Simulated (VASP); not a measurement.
Energy against volume of K2S (antifluorite). Computed with vdW-DF2, VASP's PBE PAW potentials (set 64) (plane waves; VASP). Run with 520 eV cut-off, 5×5×5 Γ-centred mesh, Gaussian smearing of 0.050 eV, potentials K_sv S.

```tsv
V (Å³/atom)	E (eV/atom)
32.989	-1.35418
34.042	-1.36114
35.095	-1.36360
36.148	-1.36224
```

Task: Fit these four points and predict the energy of the run at 37.201 Å³/atom.

Result: A cubic in V^(−2/3), the third-order Birch-Murnaghan form, passes through the four points with V0 = 35.22 Å³/atom and B0 = 19 GPa, and gives -1.3576 eV/atom there. The run gave -1.3576 eV/atom, +0.0 meV/atom from the fit; all five points give B0 = 19 GPa.

The compound is K2S in the antifluorite structure. It was relaxed first.
